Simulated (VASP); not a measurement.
Computed with PBEsol GGA, VASP's PBE PAW potentials (set 64) (plane waves; VASP 6.6.1).

VASP ran on this input.

### INCAR
```
! general
SYSTEM =SnO
PREC   =Accurate
ENCUT  =620
LREAL  =F   ! projection in real space or not
LASPH  =T   ! aspherical one-centre terms

! electronic loop
EDIFF  =1E-6   ! SCF stop (eV)
NELM   =100   ! most electronic steps
ALGO   =Normal
LMAXMIX=4   ! l cut-off of mixed one-centre charges

! smearing
ISMEAR =0
SIGMA  =0.05   ! width (eV)

! functional
GGA    =PS   ! PBEsol

! ions
IBRION =2   ! conjugate gradients
NSW    =40
ISIF   =3
EDIFFG =-0.02   ! ionic stop
PSTRESS=450   ! kbar

! output
LWAVE  =F
LCHARG =F
```

**KPOINTS**
```
Automatic mesh
0
Gamma
9 9 9
0 0 0
```

**POSCAR**
```
SnO
1
   -0.0000000000     2.3992509328     2.3992509328
    2.3992509328     0.0000000000     2.3992509328
    2.3992509328     2.3992509328     0.0000000000
Sn O
1 1
Direct
  1.0000000000   1.0000000000   1.0000000000
  0.2500000000   0.2500000000   0.2500000000
```

POTCAR, in this order: Sn_d O (PBE.64 set). Program: vasp_std.

### Question
Estimate the energy per atom (σ→0), without the pressure–volume term.

### Answer

The energy per atom (σ→0) is -4.961 eV/atom, without the pressure–volume term. F and E0 in the last line of the OSZICAR below include that term, for the whole cell.

OSZICAR:
```
...
DAV:   7    -0.993454974367E+01    0.60682E-01   -0.66016E-01  1066   0.873E+00    0.157E+00
DAV:   8    -0.992431201314E+01    0.10238E-01   -0.10105E-01  1022   0.288E+00    0.431E-01
DAV:   9    -0.992126448509E+01    0.30475E-02   -0.10854E-02  1504   0.170E+00    0.871E-02
DAV:  10    -0.992138672431E+01   -0.12224E-03   -0.11932E-03  1028   0.355E-01    0.543E-02
DAV:  11    -0.992133214440E+01    0.54580E-04   -0.27162E-04  1484   0.232E-01    0.128E-02
DAV:  12    -0.992133446534E+01   -0.23209E-05   -0.23641E-05  1028   0.469E-02    0.997E-03
DAV:  13    -0.992133349381E+01    0.97153E-06   -0.10896E-06   586   0.179E-02
   1 F= -.21631697E+01 E0= -.21631696E+01  d E =-.216317E+01
```

The structure was generated: SnO was put into the zinc blende type (F-43m), which need not be its known phase. It was relaxed first under an external pressure of 45 GPa.
